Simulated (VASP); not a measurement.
A convergence study with VASP on AuZn (CsCl type): a few settings are varied, all else stays as given below, so the limit is that of these other settings. The cell's lengths are 1 % over those of the tabulated start and one atom is moved, so it is off equilibrium.

```xyz
2
Lattice="3.1815 0.0000 0.0000 0.0000 3.1815 0.0000 0.0000 0.0000 3.1815" Properties=species:S:1:pos:R:3 pbc="T T T"
Zn     1.5908     1.5908     1.5908
Au     0.0606     0.0000     0.0000
```

Calculation: PBE GGA, VASP's PBE PAW potentials (set 64) (plane waves; VASP). The last row used: 900 eV cut-off, 10×10×10 Γ-centred mesh, first-order Methfessel-Paxton smearing of 0.10 eV, potentials Zn_sv_GW Au.

Energies of different potentials or hybrids have different zeros.

```tsv
setting	E (eV/atom)	pressure (GPa)	largest force (eV/Å)	plane waves
ENCUT = 300, POTCAR Zn Au	-2.3752	0.22	0.183	392
ENCUT = 400, POTCAR Zn Au	-2.3713	0.36	0.185	624
ENCUT = 520, POTCAR Zn Au	-2.3719	0.64	0.185	912
ENCUT = 700, POTCAR Zn Au	-2.3718	0.69	0.185	1379
ENCUT = 900, POTCAR Zn Au	-2.3717	0.69	0.185	2000
ENCUT = 300, POTCAR Zn_GW Au	-2.3606	-5.71	0.185	392
ENCUT = 400, POTCAR Zn_GW Au	-2.3719	…	…	624
ENCUT = 520, POTCAR Zn_GW Au	-2.3736	0.25	0.183	912
ENCUT = 700, POTCAR Zn_GW Au	-2.3737	0.46	0.182	1379
ENCUT = 900, POTCAR Zn_GW Au	-2.3737	0.49	0.182	2000
ENCUT = 300, POTCAR Zn_sv_GW Au	…	…	…	392
ENCUT = 400, POTCAR Zn_sv_GW Au	-2.3716	-2.64	0.185	624
ENCUT = 520, POTCAR Zn_sv_GW Au	-2.3817	-0.87	0.183	912
ENCUT = 700, POTCAR Zn_sv_GW Au	-2.3883	0.29	0.182	1379
ENCUT = 900, POTCAR Zn_sv_GW Au	-2.3888	0.47	0.182	2000
```

Fill in the missing entries.

- ENCUT = 400, POTCAR Zn_GW Au, pressure (GPa): 0.32
- ENCUT = 400, POTCAR Zn_GW Au, largest force (eV/Å): 0.184
- ENCUT = 300, POTCAR Zn_sv_GW Au, E (eV/atom): -0.8354
- ENCUT = 300, POTCAR Zn_sv_GW Au, pressure (GPa): -237.49
- ENCUT = 300, POTCAR Zn_sv_GW Au, largest force (eV/Å): 0.188

Left out are rungs that failed or repeat a setting and relaxations that didn't move; long series are thinned to 24 rows.

The compound is AuZn in the CsCl type structure. The cell was not relaxed at this level, it is distorted from the ideal structure. The electron count is odd and the run is not spin-polarised, which forces a metal.
